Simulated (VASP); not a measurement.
Here is the system:

```xyz
2
Lattice="2.9682 0.0000 0.0000 0.0000 2.9682 0.0000 0.0000 0.0000 2.9682" Properties=species:S:1:pos:R:3 pbc="T T T"
Al     1.6041     1.5341     1.4841
Fe     0.0000     0.0000     0.0000
```

Level of theory: PBE GGA, VASP's PBE PAW potentials (set 64) (plane waves; VASP). Run with 400 eV cut-off, 9×9×9 Γ-centred mesh, first-order Methfessel-Paxton smearing of 0.10 eV, potentials Al Fe.

Problem. The ions are relaxed. Give the cell that the relaxation ends in.

Solution. 
```xyz
2
Lattice="2.9682 0.0000 0.0000 0.0000 2.9682 0.0000 0.0000 0.0000 2.9682" Properties=species:S:1:pos:R:3 pbc="T T T"
Al     1.5439     1.5087     1.4841
Fe     0.0602     0.0254     0.0000
```
Space group Pm-3m (221), at a tolerance of 0.03 Å.

Problem. How much energy does the relaxation gain?

Solution. The energy (σ→0) changes by -23.9 meV/atom, in 5 ionic steps.

The compound is FeAl in the CsCl type structure. In the starting cell atoms are displaced from their ideal sites. This run relaxes the ions in a fixed cell. Symmetry was kept, so distortions that lower it aren't found. The run is not spin-polarised, so no magnetic state was tried. The electron count is odd and the run is not spin-polarised, which forces a metal.
